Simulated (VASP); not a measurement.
# DyN (Fm-3m) in VASP: single point with r2SCAN+U

Aim: the single point of DyN with r2SCAN+U.

Everything below comes from runs of VASP 6.6.1. Logs are shortened: lines on timing, memory, paths and dates and some standing lists are left out, and cuts for length are marked.

### Step 1. The cell of the first run

It takes space group Fm-3m (No. 225, cubic). The conventional cell has a = 4.905 Å, b = 4.905 Å, c = 4.905 Å, α = 90.00°, β = 90.00°, γ = 90.00°. Dy (site symmetry m-3m) has 6 N at 2.45 Å within 3.2 Å. Within 3.2 Å of N (site symmetry m-3m) lie 6 Dy at 2.45 Å.

### Step 2. Single point, r2SCAN+U, collinear spin, ferromagnetic start

File POSCAR:

```
DyN
1.0
    0.0000000000      2.4525005700      2.4525005700
    2.4525005700      0.0000000000      2.4525005700
    2.4525005700      2.4525005700      0.0000000000
Dy N
1 1
Direct
    0.5000000000      0.5000000000      0.5000000000
    0.0000000000      0.0000000000      0.0000000000
```

File INCAR.step1:

```
ALGO = Normal ; EDIFF = 1E-5
ENCUT = 800 ; GGA = PE
GGA_COMPAT = False ; ISMEAR = 0
ISPIN = 2 ; LASPH = True
LCHARG = False ; LDAU = True
LDAUJ = 0 0 ; LDAUL = 3 -1
LDAUTYPE = 2 ; LDAUU = 2 0
LMAXMIX = 6 ; LREAL = False
LWAVE = True ; MAGMOM = 1.1 0
NBANDS = 24 ; NELM = 200
PREC = Accurate ; SIGMA = 0.05
```

File INCAR.step2:

```
ALGO = Normal ; EDIFF = 1E-6
ENCUT = 800 ; GGA_COMPAT = False
ISIF = 2 ; ISMEAR = 0
ISPIN = 2 ; ISTART = 1
LASPH = True ; LCHARG = False
LDAU = True ; LDAUJ = 0 0
LDAUL = 3 -1 ; LDAUPRINT = 1
LDAUTYPE = 2 ; LDAUU = 2 0
LMAXMIX = 6 ; LMIXTAU = True
LORBIT = 11 ; LREAL = False
LWAVE = False ; MAGMOM = 1.1 0
METAGGA = R2SCAN ; NBANDS = 24
NELM = 200 ; PREC = Accurate
SIGMA = 0.05
```

File KPOINTS:

```
k-points
0
Gamma
  7 7 7
```

Potentials or basis: VASP PAW PBE potentials, release 64 (Dy, N).

On the command line:

```
cat potpaw_PBE.64/Dy/POTCAR potpaw_PBE.64/N/POTCAR > POTCAR
cp INCAR.step1 INCAR
mpirun -np 1 vasp_std > vasp.out
cp INCAR.step2 INCAR
mpirun -np 1 vasp_std > vasp.out
```

OUTCAR:

```text
EDIFF = 1E-6
   ENCUT = 800
   ISIF = 2
   ISMEAR = 0
   ISPIN = 2
   ISTART = 1
   LASPH = True
   LORBIT = 11
   LREAL = False
   METAGGA = R2SCAN
   NELM = 200
   PREC = Accurate

 ion  position               nearest neighbor table
   1  0.500  0.500  0.500-   2 2.45   2 2.45   2 2.45   2 2.45   2 2.45   2 2.45
   2  0.000  0.000  0.000-   1 2.45   1 2.45   1 2.45   1 2.45   1 2.45   1 2.45

  LATTYP: Found a face centered cubic cell.
 ALAT       =     4.9050011400

  Lattice vectors:

 A1 = (   0.0000000000,   2.4525005700,   2.4525005700)
 A2 = (   2.4525005700,   0.0000000000,   2.4525005700)
 A3 = (   2.4525005700,   2.4525005700,   0.0000000000)

Analysis of symmetry for initial positions (statically):
=====================================================================
 Subroutine PRICEL returns:
 Original cell was already a primitive cell.

 Routine SETGRP: Setting up the symmetry group for a
 face centered cubic supercell.

 Subroutine GETGRP returns: Found 48 space group operations
 (whereof 48 operations were pure point group operations)
 out of a pool of 48 trial point group operations.

The static configuration has the point symmetry O_h .

Analysis of symmetry for dynamics (positions and initial velocities):
=====================================================================
 Subroutine PRICEL returns:
 Original cell was already a primitive cell.

 Routine SETGRP: Setting up the symmetry group for a
 face centered cubic supercell.

 Subroutine GETGRP returns: Found 48 space group operations
 (whereof 48 operations were pure point group operations)
 out of a pool of 48 trial point group operations.

The dynamic configuration has the point symmetry O_h .

Analysis of structural, dynamic, and magnetic symmetry:
=====================================================================
 Subroutine PRICEL returns:
 Original cell was already a primitive cell.

 Routine SETGRP: Setting up the symmetry group for a
 face centered cubic supercell.

 Subroutine GETGRP returns: Found 48 space group operations
 (whereof 48 operations were pure point group operations)
 out of a pool of 48 trial point group operations.

The overall configuration has the point symmetry O_h .

 Subroutine INISYM returns: Found 48 space group operations
 (whereof 48 operations are pure point group operations),
 and found     1 'primitive' translations

----------------------------------------------------------------------------------------

                                     Primitive cell

  volume of cell :      29.5024

  direct lattice vectors                    reciprocal lattice vectors
     0.000000000  2.452500570  2.452500570    -0.203873551  0.203873551  0.203873551
     2.452500570  0.000000000  2.452500570     0.203873551 -0.203873551  0.203873551
     2.452500570  2.452500570  0.000000000     0.203873551  0.203873551 -0.203873551

  length of vectors
     3.468359568  3.468359568  3.468359568     0.353119349  0.353119349  0.353119349

[... 124 lines left out ...]
  0.0000  0.9951 -0.0000  0.0000  0.0000  0.0000 -0.0000
  0.0027 -0.0000  0.9987  0.0000 -0.0000  0.0000  0.0000
 -0.0000  0.0000  0.0000  1.0022 -0.0000  0.0000 -0.0000
 -0.0000  0.0000 -0.0000 -0.0000  0.9987  0.0000 -0.0027
  0.0000  0.0000  0.0000  0.0000  0.0000  0.9966  0.0000
 -0.0000 -0.0000  0.0000 -0.0000 -0.0027  0.0000  1.0001

spin component  2

  0.2672 -0.0000 -0.3198 -0.0000 -0.0000  0.0000  0.0000
 -0.0000  0.0006  0.0000 -0.0000 -0.0000  0.0000  0.0000
 -0.3198  0.0000  0.4324 -0.0000 -0.0000 -0.0000 -0.0000
 -0.0000 -0.0000 -0.0000  0.0195 -0.0000 -0.0000 -0.0000
 -0.0000 -0.0000 -0.0000 -0.0000  0.4324 -0.0000  0.3198
  0.0000  0.0000 -0.0000 -0.0000 -0.0000  0.6801  0.0000
  0.0000  0.0000 -0.0000 -0.0000  0.3198  0.0000  0.2672

 occupancies and eigenvectors

  o =  0.0006  v =  0.0000  0.0000  0.0000  0.0000  0.0000  0.0000  0.0000  0.0000 -1.0000  0.0000 -0.0000  0.0000  0.0000 -0.0000      0.0000  0.0000  0.0000  0.0000  0.0000  0.0000  0.0000  0.0000  0.0000  0.0000  0.0000  0.0000  0.0000  0.0000
  o =  0.0195  v =  0.0000  0.0000  0.0000  0.0000  0.0000  0.0000  0.0000  0.0000 -0.0000  0.0000 -0.0091 -0.6123 -0.0000  0.7905      0.0000  0.0000  0.0000  0.0000  0.0000  0.0000  0.0000  0.0000  0.0000  0.0000  0.0000  0.0000  0.0000  0.0000
  o =  0.0195  v =  0.0000  0.0000  0.0000  0.0000  0.0000  0.0000  0.0000 -0.7906  0.0000 -0.6124 -0.0000 -0.0000  0.0000  0.0000      0.0000  0.0000  0.0000  0.0000  0.0000  0.0000  0.0000  0.0000  0.0000  0.0000  0.0000  0.0000  0.0000  0.0000
  o =  0.0195  v =  0.0000  0.0000  0.0000  0.0000  0.0000  0.0000  0.0000  0.0000 -0.0000 -0.0000  1.0000 -0.0056  0.0000  0.0072      0.0000  0.0000  0.0000  0.0000  0.0000  0.0000  0.0000  0.0000  0.0000  0.0000  0.0000  0.0000  0.0000  0.0000
  o =  0.6801  v =  0.0000  0.0000  0.0000  0.0000  0.0000  0.0000  0.0000  0.0000 -0.0000 -0.0000  0.0000 -0.0341 -0.9991 -0.0264      0.0000  0.0000  0.0000  0.0000  0.0000  0.0000  0.0000  0.0000  0.0000  0.0000  0.0000  0.0000  0.0000  0.0000
  o =  0.6801  v =  0.0000  0.0000  0.0000  0.0000  0.0000  0.0000  0.0000  0.0000  0.0000 -0.0000  0.0000  0.7898 -0.0432  0.6118      0.0000  0.0000  0.0000  0.0000  0.0000  0.0000  0.0000  0.0000  0.0000  0.0000  0.0000  0.0000  0.0000  0.0000
  o =  0.6801  v =  0.0000  0.0000  0.0000  0.0000  0.0000  0.0000  0.0000  0.6124  0.0000 -0.7906 -0.0000 -0.0000  0.0000  0.0000      0.0000  0.0000  0.0000  0.0000  0.0000  0.0000  0.0000  0.0000  0.0000  0.0000  0.0000  0.0000  0.0000  0.0000
  o =  0.9951  v = -0.0000 -1.0000  0.0000 -0.0000  0.0000 -0.0000  0.0000  0.0000  0.0000  0.0000  0.0000  0.0000  0.0000  0.0000      0.0000  0.0000  0.0000  0.0000  0.0000  0.0000  0.0000  0.0000  0.0000  0.0000  0.0000  0.0000  0.0000  0.0000
  o =  0.9966  v = -0.0003  0.0000  0.0004  0.0000 -0.0359 -0.9990 -0.0278  0.0000  0.0000  0.0000  0.0000  0.0000  0.0000  0.0000      0.0000  0.0000  0.0000  0.0000  0.0000  0.0000  0.0000  0.0000  0.0000  0.0000  0.0000  0.0000  0.0000  0.0000
  o =  0.9966  v =  0.6124 -0.0000 -0.7906 -0.0000 -0.0003 -0.0004 -0.0002  0.0000  0.0000  0.0000  0.0000  0.0000  0.0000  0.0000      0.0000  0.0000  0.0000  0.0000  0.0000  0.0000  0.0000  0.0000  0.0000  0.0000  0.0000  0.0000  0.0000  0.0000
  o =  0.9966  v =  0.0002  0.0000 -0.0003  0.0000  0.7898 -0.0454  0.6117  0.0000  0.0000  0.0000  0.0000  0.0000  0.0000  0.0000      0.0000  0.0000  0.0000  0.0000  0.0000  0.0000  0.0000  0.0000  0.0000  0.0000  0.0000  0.0000  0.0000  0.0000
  o =  1.0022  v =  0.0000 -0.0000  0.0000  0.9998 -0.0108  0.0000  0.0139  0.0000  0.0000  0.0000  0.0000  0.0000  0.0000  0.0000      0.0000  0.0000  0.0000  0.0000  0.0000  0.0000  0.0000  0.0000  0.0000  0.0000  0.0000  0.0000  0.0000  0.0000
  o =  1.0022  v = -0.0000  0.0000 -0.0000 -0.0176 -0.6123  0.0000  0.7904  0.0000  0.0000  0.0000  0.0000  0.0000  0.0000  0.0000      0.0000  0.0000  0.0000  0.0000  0.0000  0.0000  0.0000  0.0000  0.0000  0.0000  0.0000  0.0000  0.0000  0.0000
  o =  1.0022  v =  0.7906  0.0000  0.6124 -0.0000 -0.0000  0.0000 -0.0000  0.0000  0.0000  0.0000  0.0000  0.0000  0.0000  0.0000      0.0000  0.0000  0.0000  0.0000  0.0000  0.0000  0.0000  0.0000  0.0000  0.0000  0.0000  0.0000  0.0000  0.0000

 number of electron      25.0000001 magnetization       4.9948299

 Free energy of the ion-electron system (eV)
  ---------------------------------------------------
  ext. energy  EPLUGINS =         0.00000000
  ---------------------------------------------------
  free energy    TOTEN  =       -49.76867202 eV

  energy without entropy =      -49.76059028  energy(sigma->0) =      -49.76463115

 E-fermi :   3.6339     XC(G=0): -12.5943

 val. band max:        3.6260026121   @ k =  -0.4286   0.4286   0.0000
 cond. band min:       3.6434379367   @ k =   0.1429   0.1429   0.0000
 fundamental gap:      0.0174353245
 Fermi energy:         3.6338646112

 spin component 1

 k-point     1 :       0.0000    0.0000    0.0000
  band No.  band energies     occupation
      1     -44.3994      1.00000
      2     -19.0184      1.00000
      3     -19.0184      1.00000
      4     -19.0184      1.00000
      5     -10.4878      1.00000
      6      -1.5865      1.00000
[... 529 lines left out ...]
     23      18.3461      0.00000
     24      21.1607      0.00000
 Fermi energy:         3.6338646112

 spin component 2

 k-point     1 :       0.0000    0.0000    0.0000
  band No.  band energies     occupation
      1     -41.7320      1.00000
      2     -17.1686      1.00000
      3     -17.1673      1.00000
      4     -17.1673      1.00000
      5     -10.3600      1.00000
      6       2.9990      1.00000
[... 529 lines left out ...]
     23      19.1705      0.00000
     24      21.8800      0.00000

------------------------ aborting loop because EDIFF is reached ----------------------------------------

  FORCE on cell =-STRESS in cart. coord.  units (eV):
  Direction    XX          YY          ZZ          XY          YZ          ZX
  --------------------------------------------------------------------------------------
  -------------------------------------------------------------------------------------
  Total       -0.3171564     -0.3171564     -0.3171564      0.0000000      0.0000000     -0.0000000
  in kB      -17.2237117    -17.2237117    -17.2237117      0.0000000      0.0000000     -0.0000000
  external PRESSURE =     -17.2237117 kB  Pullay stress =       0.0000000 kB

 VOLUME and BASIS-vectors are now :
 -----------------------------------------------------------------------------
  energy-cutoff  :      800.00
  volume of cell :       29.50
      direct lattice vectors                 reciprocal lattice vectors
     0.000000000  2.452500570  2.452500570    -0.203873551  0.203873551  0.203873551
     2.452500570  0.000000000  2.452500570     0.203873551 -0.203873551  0.203873551
     2.452500570  2.452500570  0.000000000     0.203873551  0.203873551 -0.203873551

 POSITION                                       TOTAL-FORCE (eV/Angst)
 -----------------------------------------------------------------------------------
      2.45250      2.45250      2.45250         0.000000      0.000000      0.000000
      0.00000      0.00000      0.00000        -0.000000     -0.000000     -0.000000
 -----------------------------------------------------------------------------------
    total drift:                               -0.000000     -0.000000      0.000000

  FREE ENERGIE OF THE ION-ELECTRON SYSTEM (eV)
  ---------------------------------------------------
  free  energy   TOTEN  =       -49.7686720223 eV

  energy  without entropy=      -49.7605902781  energy(sigma->0) =      -49.76463115

 total charge

# of ion       s       p       d       f       tot
--------------------------------------------------
    1        2.099   5.912   0.598   9.080  17.690
    2        1.250   2.414   0.000   0.000   3.664
--------------------------------------------------
tot          3.349   8.327   0.598   9.080  21.354

 magnetization (x)

# of ion       s       p       d       f       tot
--------------------------------------------------
    1        0.004  -0.086   0.032   4.889   4.839
    2       -0.004   0.007   0.000   0.000   0.004
--------------------------------------------------
tot          0.001  -0.079   0.032   4.889   4.843
```

Run time: 4.3 min. Hardware: 1 thread of Intel Xeon 8481C, shared host; peak memory 0.26 GiB.

What came out:

```yaml
Free_energy: -49.7687 eV
Pressure: -1.7 GPa
Band_gap_on_the_k_mesh: zero (filled and empty bands overlap)
Net_moment: 4.99 μB per cell
Site_moments: Dy +4.84; N +0.00 μB
Valence_electrons_inside_the_program's_atomic_spheres: Dy 17.69; N 3.66
```

Eigenvalues of the final occupation matrices:
| site | spin | trace | eigenvalues |
| --- | --- | --- | --- |
| site 1 f | 1 | 6.99 | 1.00 1.00 1.00 1.00 1.00 1.00 1.00 |
| site 1 f | 2 | 2.10 | 0.00 0.02 0.02 0.02 0.68 0.68 0.68 |

Caveat: the magnetic or orbital state may not be the lowest; the PAW data sets were made with another functional, which shifts forces and pressure a little; spin-orbit coupling is left out, which moves the levels of the heavy elements. The state reached can hang on the start; a lower one may exist.
